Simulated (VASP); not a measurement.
OSZICAR of a VASP run on RuSi (B20):

File OSZICAR:
```
       N       E                     dE             d eps       ncg     rms          rms(c)
DAV:   1     0.738025355998E+03    0.73803E+03   -0.39962E+04   946   0.168E+03
DAV:   2    -0.386419259034E+02   -0.77667E+03   -0.76159E+03   981   0.503E+02
DAV:   3    -0.742162445079E+02   -0.35574E+02   -0.34837E+02  1134   0.983E+01
DAV:   4    -0.748832772433E+02   -0.66703E+00   -0.66541E+00  1124   0.129E+01
DAV:   5    -0.748954810616E+02   -0.12204E-01   -0.12199E-01  1201   0.175E+00    0.407E+01
DAV:   6    -0.722434487920E+02    0.26520E+01   -0.18796E+01  1077   0.255E+01    0.102E+01
DAV:   7    -0.718681716679E+02    0.37528E+00   -0.22840E+00  1072   0.876E+00    0.920E+00
DAV:   8    -0.717545899587E+02    0.11358E+00   -0.35870E-01  1057   0.331E+00    0.708E-01
DAV:   9    -0.717527622348E+02    0.18277E-02   -0.15416E-02  1166   0.621E-01    0.447E-01
DAV:  10    -0.717521223860E+02    0.63985E-03   -0.25980E-03  1073   0.329E-01    0.133E-01
DAV:  11    -0.717520989436E+02    0.23442E-04   -0.24553E-04  1097   0.909E-02    0.588E-02
DAV:  12    -0.717520992088E+02   -0.26516E-06   -0.12064E-05  1121   0.216E-02    0.141E-02
DAV:  13    -0.717520983116E+02    0.89716E-06   -0.33215E-06   817   0.116E-02
   1 F= -.59923231E+02 E0= -.59923225E+02  d E =-.599232E+02
       N       E                     dE             d eps       ncg     rms          rms(c)
DAV:   1    -0.718004342757E+02   -0.48335E-01   -0.24334E-01  1012   0.408E+00    0.114E+00
DAV:   2    -0.717897584117E+02    0.10676E-01   -0.92707E-02  1009   0.190E+00    0.310E-01
DAV:   3    -0.717886742061E+02    0.10842E-02   -0.51792E-03  1012   0.424E-01    0.852E-02
DAV:   4    -0.717886014146E+02    0.72791E-04   -0.88719E-04  1058   0.114E-01    0.289E-02
DAV:   5    -0.717885953065E+02    0.61081E-05   -0.75973E-05  1094   0.499E-02    0.308E-02
DAV:   6    -0.717886001953E+02   -0.48888E-05   -0.84269E-06  1008   0.151E-02    0.301E-03
DAV:   7    -0.717886000534E+02    0.14193E-06   -0.11951E-06   576   0.538E-03
   2 F= -.59922758E+02 E0= -.59922753E+02  d E =0.472899E-03
       N       E                     dE             d eps       ncg     rms          rms(c)
DAV:   1    -0.717688266117E+02    0.19774E-01   -0.12265E-01  1000   0.289E+00    0.823E-01
DAV:   2    -0.717634282904E+02    0.53983E-02   -0.45824E-02  1003   0.134E+00    0.222E-01
DAV:   3    -0.717629063174E+02    0.52197E-03   -0.25084E-03  1003   0.296E-01    0.610E-02
DAV:   4    -0.717628682871E+02    0.38030E-04   -0.43236E-04  1069   0.808E-02    0.210E-02
DAV:   5    -0.717628659417E+02    0.23454E-05   -0.34560E-05  1094   0.334E-02    0.228E-02
DAV:   6    -0.717628683683E+02   -0.24266E-05   -0.43066E-06   952   0.108E-02    0.217E-03
DAV:   7    -0.717628682998E+02    0.68498E-07   -0.53859E-07   548   0.360E-03
   3 F= -.59923323E+02 E0= -.59923317E+02  d E =-.917743E-04
```

**Question.** Which electronic solver shows in the log?

**Answer.** It is blocked Davidson (ALGO = Normal, or the opening steps of other solvers). The INCAR had ALGO = Normal.

**Question.** Can the final energy be trusted as converged?

**Answer.** The run converged. It stopped with EDIFF = 1E-6, NELM = 100, NSW = 40 and EDIFFG = -0.02 after 3 ionic steps (LDA (Ceperley-Alder, Perdew-Zunger), plane waves, VASP's LDA PAW potentials (set 64)).

The compound is RuSi in the B20 structure. This run relaxes it under an external pressure of 20 GPa. Symmetry was kept, so distortions that lower it aren't found.
